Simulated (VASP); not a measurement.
Here is a VASP 6.6.1 calculation.

The input INCAR:

```
SYSTEM = LiTlF4
PREC     = Accurate       ! precision mode
ENCUT    = 520            ! plane-wave cutoff, eV
EDIFF    = 1E-7           ! SCF threshold, eV
ISMEAR   = 0              ! smearing method
SIGMA    = 0.1            ! smearing width, eV
LREAL    = .FALSE.        ! projectors in reciprocal space
LASPH    = .TRUE.         ! aspherical terms in the spheres
NELM     = 80             ! most SCF steps
ALGO     = Normal         ! electronic algorithm
ISIF     = 2              ! what is computed and relaxed
LWAVE    = .FALSE.        ! write WAVECAR
LCHARG   = .TRUE.         ! write CHGCAR
GGA      = PE             ! functional
LELF     = .TRUE.         ! ELF
LVHAR    = .TRUE.       
NBANDS   = 56             ! bands
```

Contents of KPOINTS:

```
Automatic mesh
0
G
  4 4 2
  0 0 0
```

File POSCAR:

```
LiTlF4
1.0
   -0.0002562229      3.7622880429     -0.5277967288
    0.0006088491     -0.7626433541      5.4213050989
    7.7379991045      0.0006326265     -0.0006943432
Li Tl F
2 2 8
Direct
    0.1731604611     -0.0946106925      0.0000618176
   -0.1729817708      0.0946104051      0.4999496268
    0.4999443214      0.4999210564      0.2500098170
    0.5000151631      0.5000888641      0.7499909516
   -0.1173793511      0.2536785717      0.2682415517
   -0.1173312434      0.2538892102      0.7316395550
    0.6233192995      0.7573459390      0.0000719620
    0.6235612697      0.7378558663      0.5000146653
    0.1172789725      0.7461213391      0.2317631100
    0.1173506851      0.7462810471      0.7683360980
    0.3764060572      0.2621746667     -0.0000360159
    0.3766561360      0.2426437269      0.4999568610
```

Potentials or basis: VASP PAW PBE potentials, release 64 (Li_sv, Tl_d, F).

The run is started by

```bash
$ cat potpaw_PBE.64/Li_sv/POTCAR potpaw_PBE.64/Tl_d/POTCAR potpaw_PBE.64/F/POTCAR > POTCAR
$ mpirun -np 1 vasp_std > vasp.out
```

(1) Predict the largest force.

(2) Predict the band gap on the k mesh.

## Answers

(1) 0.020 eV/Å.

(2) 1.95 eV (least direct gap 2.18 eV).

Caveat: the k points lie up to 0.43 Å⁻¹ apart; spin-orbit coupling is left out, which moves the levels of the heavy elements.

Time and hardware: the PBE single point behind this (12 atoms in its input) needed 2.2 min of wall time on one MPI rank of Intel Xeon Platinum 8488C (Sapphire Rapids). The host was shared with other jobs.
